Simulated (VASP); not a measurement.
VASP runs on KAg$_{2}$AsO$_{4}$ (space group I-42m) share one base input (PBEsol GGA, plane waves, VASP's PBE PAW potentials (set 64)) and change the settings named in each case.

### KPOINTS
```
K-points
0
Gamma
 5 5 5
0 0 0
```

### INCAR
```
# general
SYSTEM  = KAg2AsO4
PREC    = Accurate
ENCUT   = 400
LREAL   = .False.
LASPH   = .True.

# electronic loop
EDIFF   = 1E-6
NELM    = 100
ALGO    = Normal
LMAXMIX = 4

# smearing
ISMEAR  = -1
SIGMA   = 0.02

# functional
GGA     = PS

# ions
ISIF    = 2

# output
LWAVE   = .False.
LCHARG  = .False.
```

POSCAR:
```
KAg2AsO4
1
   -3.0037450000     3.0037450000     3.6043250000
    3.0037450000    -3.0037450000     3.6043250000
    3.0037450000     3.0037450000    -3.6043250000
K Ag As O
1 2 1 4
Direct
  0.5000000000   0.5000000000   0.0000000000
  0.7500000000   0.2500000000   0.5000000000
  0.2500000000   0.7500000000   0.5000000000
  0.0000000000   0.0000000000   0.0000000000
  0.6944300000   0.0304300000   0.0000000000
  0.9695700000   0.9695700000   0.6640000000
  0.0304300000   0.6944300000   0.0000000000
  0.3055700000   0.3055700000   0.3360000000
```

POTCAR, in this order: K_sv Ag As O (PBE.64 set). Program: vasp_std.

```tsv
change	E(σ→0) (eV/atom)	pressure (GPa)	largest force (eV/Å)	−TS (eV)
base run	-5.1969	-7.48	0.085	-0.0002
GGA removed, POTCAR K_sv Ag As O (LDA.64 set)	-5.5690	-11.17	0.274	-0.0003
GGA_COMPAT = .FALSE., LNONCOLLINEAR = .TRUE., LSORBIT = .TRUE., MAGMOM = 0.0 0.0 0.0 0.0 0.0 0.0 0.0 0.0 0.0 0.0 0.0 0.0 0.0 0.0 0.0 0.0 0.0 0.0 0.0 0.0 0.0 0.0 0.0 0.0, program vasp_ncl	-5.2036	-7.50	0.083	-0.0002
KPOINTS 6×6×6 Γ-centred mesh	-5.1971	-7.49	0.084	-0.0002
```
 Energies of different potentials or functionals have different zeros.  At this cut-off the pressure may carry a Pulay error.

The structure comes from a computed database's KAg2AsO4 entry (I-42m); how it stands against other phases isn't given here. The cell was not relaxed at this level, forces remain on its atoms.
